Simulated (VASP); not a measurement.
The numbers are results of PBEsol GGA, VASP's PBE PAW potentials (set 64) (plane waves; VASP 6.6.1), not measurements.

The input files of a VASP run:

KPOINTS:
```
K-points
0
G
  14 14 14
```

INCAR:
```
! general
SYSTEM  = ZrN
PREC    = Accurate
ENCUT   = 520
LREAL   = .FALSE.   ! projection in real space or not
LASPH   = .TRUE.   ! aspherical one-centre terms

! electronic loop
EDIFF   = 1E-7   ! SCF stop (eV)
NELM    = 100
ALGO    = Normal   ! blocked Davidson
LMAXMIX = 4   ! l cut-off of mixed one-centre charges

! smearing
ISMEAR  = 1   ! Methfessel-Paxton
SIGMA   = 0.1

! functional
GGA     = PS   ! PBEsol

! ions
ISIF    = 2   ! forces and stress, cell fixed

! output
LWAVE   = .FALSE.
LCHARG  = .FALSE.
```

File POSCAR:
```
ZrN
1
    0.0000000000     2.3217201857     2.3217201857
    2.3217201857     0.0000000000     2.3217201857
    2.3217201857     2.3217201857     0.0000000000
Zr N
1 1
Direct
  0.0000000000   0.0000000000   0.0000000000
  0.5000000000   0.5000000000   0.5000000000
```

POTCAR, in this order: Zr_sv N (PBE.64 set). Program: vasp_std.

The resulting files:

OUTCAR:
```
 ion  position               nearest neighbor table
   1  0.000  0.000  0.000-   2 2.32   2 2.32   2 2.32   2 2.32   2 2.32   2 2.32
   2  0.500  0.500  0.500-   1 2.32   1 2.32   1 2.32   1 2.32   1 2.32   1 2.32
  LATTYP: Found a face centered cubic cell.
 ALAT       =     4.6434403714
 Subroutine PRICEL returns:
 Original cell was already a primitive cell.
 Subroutine GETGRP returns: Found 48 space group operations
The static configuration has the point symmetry O_h .
The dynamic configuration has the point symmetry O_h .
 Subroutine INISYM returns: Found 48 space group operations
 Subroutine IBZKPT returns following result:
 Found    104 irreducible k-points:

 Following reciprocal coordinates:
            Coordinates               Weight
  0.000000  0.000000  0.000000      1.000000
  0.071429  0.000000  0.000000      8.000000
  0.142857  0.000000  0.000000      8.000000
  0.214286  0.000000  0.000000      8.000000
  0.285714  0.000000  0.000000      8.000000
  0.357143  0.000000  0.000000      8.000000
  0.428571  0.000000  0.000000      8.000000
  0.500000  0.000000  0.000000      4.000000
  0.071429  0.071429  0.000000      6.000000
...
```

OSZICAR:
```
       N       E                     dE             d eps       ncg     rms          rms(c)
DAV:   1     0.128820350754E+03    0.12882E+03   -0.95022E+03  2496   0.141E+03
DAV:   2    -0.174983275110E+02   -0.14632E+03   -0.13915E+03  3000   0.365E+02
DAV:   3    -0.244386640539E+02   -0.69403E+01   -0.67345E+01  3404   0.768E+01
DAV:   4    -0.247182784084E+02   -0.27961E+00   -0.27943E+00  3444   0.137E+01
DAV:   5    -0.247233857240E+02   -0.51073E-02   -0.51068E-02  3364   0.169E+00    0.210E+01
DAV:   6    -0.216250238066E+02    0.30984E+01   -0.16481E+01  3068   0.319E+01    0.899E+00
DAV:   7    -0.215195004592E+02    0.10552E+00   -0.11486E+00  3232   0.842E+00    0.599E+00
DAV:   8    -0.214912592291E+02    0.28241E-01   -0.23823E-01  2920   0.433E+00    0.938E-01
DAV:   9    -0.214857924099E+02    0.54668E-02   -0.56405E-02  3252   0.156E+00    0.473E-01
DAV:  10    -0.214851581773E+02    0.63423E-03   -0.48077E-03  2908   0.740E-01    0.192E-01
DAV:  11    -0.214851378462E+02    0.20331E-04   -0.33312E-04  2940   0.202E-01    0.297E-02
DAV:  12    -0.214851350153E+02    0.28309E-05   -0.76429E-06  3440   0.282E-02    0.109E-02
DAV:  13    -0.214851349143E+02    0.10091E-06   -0.73281E-07  2932   0.892E-03    0.210E-03
DAV:  14    -0.214851348594E+02    0.54952E-07   -0.82889E-08  1672   0.239E-03
   1 F= -.21485135E+02 E0= -.21484755E+02  d E =-.113853E-02
```

**OUTCAR**
```
------------------------ aborting loop because EDIFF is reached ----------------------------------------
  FORCE on cell =-STRESS in cart. coord.  units (eV):
  Direction    XX          YY          ZZ          XY          YZ          ZX
  --------------------------------------------------------------------------------------
  Total       -2.1480334     -2.1480334     -2.1480334      0.0000000      0.0000000      0.0000000
  in kB     -137.4966091   -137.4966091   -137.4966091      0.0000000      0.0000000      0.0000000
  external PRESSURE =    -137.4966091 kB  Pullay stress =       0.0000000 kB
  volume of cell :       25.03
      direct lattice vectors                 reciprocal lattice vectors
     0.000000000  2.321720186  2.321720186    -0.215357563  0.215357563  0.215357563
     2.321720186  0.000000000  2.321720186     0.215357563 -0.215357563  0.215357563
     2.321720186  2.321720186  0.000000000     0.215357563  0.215357563 -0.215357563
  FREE ENERGIE OF THE ION-ELECTRON SYSTEM (eV)
  ---------------------------------------------------
  free  energy   TOTEN  =       -21.4851348594 eV

  energy  without entropy=      -21.4839963310  energy(sigma->0) =      -21.48475535
```
(Selected blocks of OUTCAR.)

### OUTCAR
```
 val. band max:       11.3314287589   @ k =   0.5000   0.2143   0.0000

 cond. band min:      11.3443296524   @ k =   0.3571   0.1429   0.0714


 Fermi energy:        11.3369725540

 k-point     1 :       0.0000    0.0000    0.0000
  band No.  band energies     occupation
      1     -38.2236      2.00000
      2     -15.9077      2.00000
      3     -15.9077      2.00000
      4     -15.9077      2.00000
      5      -4.7010      2.00000
      6       8.7573      2.00000
      7       8.7573      2.00000
      8       8.7573      2.00000
      9      10.9287      2.00000
     10      10.9287      2.00000
     11      10.9287      2.00000
     12      12.8183     -0.00000

 k-point     2 :       0.0714    0.0000    0.0000
  band No.  band energies     occupation
      1     -38.2177      2.00000
      2     -15.9640      2.00000
      3     -15.9120      2.00000
      4     -15.9120      2.00000
      5      -4.6046      2.00000
      6       8.3158      2.00000
      7       8.4663      2.00000
      8       8.4663      2.00000
      9      11.0794      2.00164
     10      11.0800      2.00169
     11      11.0800      2.00169
     12      13.1845     -0.00000

 k-point     3 :       0.1429    0.0000    0.0000
  band No.  band energies     occupation
      1     -38.2011      2.00000
      2     -16.1180      2.00000
      3     -15.9240      2.00000
      4     -15.9240      2.00000
      5      -4.3334      2.00000
      6       7.3732      2.00000
      7       7.8447      2.00000
      8       7.8447      2.00000
      9      11.3455      0.85688
     10      11.4623     -0.07068
     11      11.4623     -0.07068
     12      14.0855      0.00000

 k-point     4 :       0.2143    0.0000    0.0000
  band No.  band energies     occupation
      1     -38.1770      2.00000
      2     -16.3322      2.00000
      3     -15.9414      2.00000
      4     -15.9414      2.00000
      5      -3.9375      2.00000
      6       6.3277      2.00000
...
```

The compound is ZrN in the rock salt structure. This cell is one point of a volume scan, at 1.06 of the reference volume. The electron count is odd and the run is not spin-polarised, which forces a metal.
